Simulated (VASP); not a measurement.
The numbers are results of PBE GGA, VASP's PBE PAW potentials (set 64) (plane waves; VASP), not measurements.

VASP ran on this input.

POSCAR:
```
As
1
    3.5887030000    -1.9171760000     0.0000000000
    3.5887030000     1.9171760000     0.0000000000
    2.6522810000     0.0000000000     3.1786060000
As
2
Direct
  0.2270000000   0.2270000000   0.2270000000
  0.7776690000   0.7776690000   0.7730000000
```

**INCAR**
```
# general
SYSTEM  = As
PREC    = Accurate
ENCUT   = 400   # plane-wave cut-off (eV)
LREAL   = .FALSE.   # projection in real space or not
LASPH   = .TRUE.

# electronic loop
EDIFF   = 1E-6
NELM    = 100   # most electronic steps
ALGO    = Normal   # blocked Davidson
LMAXMIX = 4

# smearing
ISMEAR  = 1   # Methfessel-Paxton
SIGMA   = 0.1   # width (eV)

# functional
GGA     = PE

# ions
ISIF    = 2

# output
LWAVE   = .FALSE.
LCHARG  = .FALSE.
```

KPOINTS:
```
Automatic mesh
0
Gamma
6 6 6
0 0 0
```

POTCAR, in this order: As (PBE.64 set). Program: vasp_std.

The resulting files:

File OUTCAR:
```
 ion  position               nearest neighbor table
   1  0.227  0.227  0.227-   2 2.48   2 2.54   2 2.54
   2  0.778  0.778  0.773-   1 2.48   1 2.54   1 2.54
  LATTYP: Found a base centered monoclinic cell.
 ALAT       =     6.6273440428
 B/A-ratio  =     0.5785654065
 C/A-ratio  =     0.6246578579
 COS(beta)  =    -0.5554653734
 Subroutine PRICEL returns:
 Original cell was already a primitive cell.
 Subroutine GETGRP returns: Found  4 space group operations
The static configuration has the point symmetry C_1h.
 The point group associated with its full space group is C_2h.
The dynamic configuration has the point symmetry C_1h.
 Subroutine INISYM returns: Found  4 space group operations
 Subroutine IBZKPT returns following result:
 Found     68 irreducible k-points:

 Following reciprocal coordinates:
            Coordinates               Weight
  0.000000  0.000000  0.000000      1.000000
  0.166667  0.000000  0.000000      4.000000
  0.333333 -0.000000  0.000000      4.000000
  0.500000  0.000000  0.000000      2.000000
  0.166667  0.166667  0.000000      2.000000
  0.333333  0.166667  0.000000      4.000000
  0.500000  0.166667  0.000000      4.000000
 -0.333333  0.166667 -0.000000      4.000000
 -0.166667  0.166667  0.000000      2.000000
  0.333333  0.333333  0.000000      2.000000
  0.500000  0.333333  0.000000      4.000000
 -0.333333  0.333333  0.000000      2.000000
  0.500000  0.500000  0.000000      1.000000
  0.000000  0.000000  0.166667      2.000000
  0.166667  0.000000  0.166667      4.000000
  0.333333 -0.000000  0.166667      4.000000
  0.500000  0.000000  0.166667      4.000000
 -0.333333  0.000000  0.166667      4.000000
 -0.166667 -0.000000  0.166667      4.000000
  0.166667  0.166667  0.166667      2.000000
...
```

File OSZICAR:
```
       N       E                     dE             d eps       ncg     rms          rms(c)
DAV:   1     0.255284439311E+02    0.25528E+02   -0.37693E+03  1224   0.748E+02
DAV:   2    -0.832236547515E+01   -0.33851E+02   -0.32800E+02  1833   0.112E+02
DAV:   3    -0.936188304055E+01   -0.10395E+01   -0.10337E+01  1500   0.234E+01
DAV:   4    -0.936730549616E+01   -0.54225E-02   -0.54211E-02  1457   0.171E+00
DAV:   5    -0.936732324690E+01   -0.17751E-04   -0.17750E-04  1434   0.938E-02    0.329E+00
DAV:   6    -0.935728483906E+01    0.10038E-01   -0.59529E-03  1401   0.594E-01    0.198E+00
DAV:   7    -0.935244111446E+01    0.48437E-02   -0.12650E-02  1339   0.898E-01    0.832E-02
DAV:   8    -0.935254611330E+01   -0.10500E-03   -0.52963E-04  1265   0.174E-01    0.331E-02
DAV:   9    -0.935258626503E+01   -0.40152E-04   -0.64855E-05  1413   0.634E-02    0.115E-02
DAV:  10    -0.935258650029E+01   -0.23526E-06   -0.58329E-06  1393   0.163E-02
   1 F= -.93525865E+01 E0= -.93524543E+01  d E =-.396607E-03
```

### OUTCAR
```
------------------------ aborting loop because EDIFF is reached ----------------------------------------
  FORCE on cell =-STRESS in cart. coord.  units (eV):
  Direction    XX          YY          ZZ          XY          YZ          ZX
  --------------------------------------------------------------------------------------
  Total        1.1938661      0.1387588      0.4859782      0.0000000      0.0000000     -0.4678144
  in kB       43.7320683      5.0828226     17.8016877      0.0000000      0.0000000    -17.1363348
  external PRESSURE =      22.2055262 kB  Pullay stress =       0.0000000 kB
  volume of cell :       43.74
      direct lattice vectors                 reciprocal lattice vectors
     3.588703000 -1.917176000  0.000000000     0.139326102 -0.260800260 -0.116255985
     3.588703000  1.917176000  0.000000000     0.139326102  0.260800260 -0.116255985
     2.652281000  0.000000000  3.178606000     0.000000000  0.000000000  0.314603320
 POSITION                                       TOTAL-FORCE (eV/Angst)
 -----------------------------------------------------------------------------------
      2.23134      0.00000      0.72154         0.517803      0.000000     -0.087394
      7.63186      0.00000      2.45706        -0.517803      0.000000      0.087394
 -----------------------------------------------------------------------------------
    total drift:                               -0.000001      0.000000      0.000000
  FREE ENERGIE OF THE ION-ELECTRON SYSTEM (eV)
  ---------------------------------------------------
  free  energy   TOTEN  =        -9.3525865003 eV

  energy  without entropy=       -9.3521898936  energy(sigma->0) =       -9.35245430
```
(Selected blocks of OUTCAR.)

The crystal is As in a distorted A7 structure: the cell and atoms are moved off the rhombohedral symmetry of real grey arsenic to monoclinic C2/m, so the forces and shear stress are those of a distorted crystal. The cell was not relaxed at this level. The k-mesh is coarse (spacing up to 0.33 per Å, 2π included), so the numbers may not be converged in it. The run is one of a series of settings (KPOINTS 6×6×6 Γ-centred mesh against the base run), some of them coarse on purpose.
